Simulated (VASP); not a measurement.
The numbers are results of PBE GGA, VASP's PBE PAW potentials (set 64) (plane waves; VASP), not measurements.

Input for VASP

KPOINTS:
```
kpoints
0
Gamma
  2 2 2
0 0 0
```

**POSCAR**
```
SiS2
1
   -2.9425330000     5.0263370000     2.8398300000
    2.9425330000    -5.0263370000     2.8398300000
    2.9425330000     5.0263370000    -2.8398300000
Si S
2 4
Direct
  0.7500000000   0.7500000000   0.0000000000
  0.2500000000   0.2500000000   0.0000000000
  0.8847500000   0.7985600000   0.6833100000
  0.1152500000   0.2014400000   0.3166900000
  0.6152500000   0.2985600000   0.9138100000
  0.3847500000   0.7014400000   0.0861900000
```

**INCAR**
```
SYSTEM = SiS2
PREC = Accurate
ENCUT = 240
EDIFF = 1E-6
NELM = 100
ALGO = Normal
LREAL = .FALSE.
LASPH = .TRUE.
ISMEAR = -1
SIGMA = 0.136
GGA = PE
LWAVE = .FALSE.
LCHARG = .FALSE.
ISIF = 2
```

POTCAR, in this order: Si S (PBE.64 set). Program: vasp_std.

At this cut-off the stress carries a Pulay error, which pulls relaxed volumes low. Gaps are read on the run's mesh, which can miss a band edge.

Problem. What does the run give for the energy per atom (σ→0), pressure, largest force, band gap (on the k-mesh)?

Solution. 
| Item | Value |
|---|---|
| energy per atom (σ→0) | -5.194 eV/atom |
| band gap (on the k-mesh) | 2.82 eV |
| pressure | -3.51 GPa |
| largest force | 0.643 eV/Å |

### OSZICAR
```
...
DAV:   8    -0.311651815630E+02    0.43105E-02   -0.10322E-01   236   0.177E+00    0.896E-01
DAV:   9    -0.311654609538E+02   -0.27939E-03   -0.39162E-03   228   0.403E-01    0.429E-01
DAV:  10    -0.311655458498E+02   -0.84896E-04   -0.12144E-03   244   0.189E-01    0.274E-01
DAV:  11    -0.311656749220E+02   -0.12907E-03   -0.23415E-04   216   0.102E-01    0.337E-02
DAV:  12    -0.311656924068E+02   -0.17485E-04   -0.36049E-05   320   0.306E-02    0.341E-02
DAV:  13    -0.311656968545E+02   -0.44477E-05   -0.11140E-05   252   0.188E-02    0.186E-02
DAV:  14    -0.311656971480E+02   -0.29346E-06   -0.63107E-07   140   0.489E-03
   1 F= -.31165697E+02 E0= -.31165673E+02  d E =-.487977E-04
```

The structure comes from a computed database's SiS2 entry with its cell scaled, so the force and pressure aren't those of the entry's own geometry; how it stands against other phases isn't given here. The cell was not relaxed at this level. The k-mesh is coarse (spacing up to 0.77 per Å, 2π included), so the numbers may not be converged in it. The run is one of a series of settings (ENCUT = 240, SIGMA = 0.136, KPOINTS 2×2×2 Γ-centred mesh against the base run), some of them coarse on purpose.
